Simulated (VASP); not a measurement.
Here is the system:

```xyz
8
Lattice="-2.6353 2.6353 5.2788 2.6353 -2.6353 5.2788 2.6353 2.6353 -5.2788" Properties=species:S:1:pos:R:3 pbc="T T T"
Cu     0.0346    -0.0435    -0.0098
Cu    -0.0320     2.5797     2.6214
Zn     2.6391     0.0402     2.6783
Ge     0.0406    -0.0294     5.2464
S      1.2888     1.3982     3.9499
S      1.3296     1.2906    -1.2920
S      1.3129    -1.3497     6.6083
S      1.2922     4.0196     1.3129
```

Calculation: revPBE GGA, VASP's PBE PAW potentials (set 64) (plane waves; VASP). Run with 300 eV cut-off, 4×4×5 Γ-centred mesh, Fermi-Dirac smearing of 0.10 eV, potentials Cu Zn Ge_d S.

At this cut-off the stress carries a Pulay error, which pulls relaxed volumes low.

### Question
What does the run give for the energy per atom (σ→0), pressure, band gap (on the k-mesh) with the smallest direct gap where there is one?

### Answer

```json
{
  "band gap (on the k-mesh)": "0.51 eV",
  "smallest direct gap (on the k-mesh)": "0.51 eV",
  "energy per atom (σ→0)": "-3.796 eV/atom",
  "pressure": "45.7 kbar"
}
```

The structure was generated: ZnCu2GeS4 was put into an ordered model structure, which need not be its known phase. The cell was not relaxed at this level, atoms are displaced from their ideal sites.
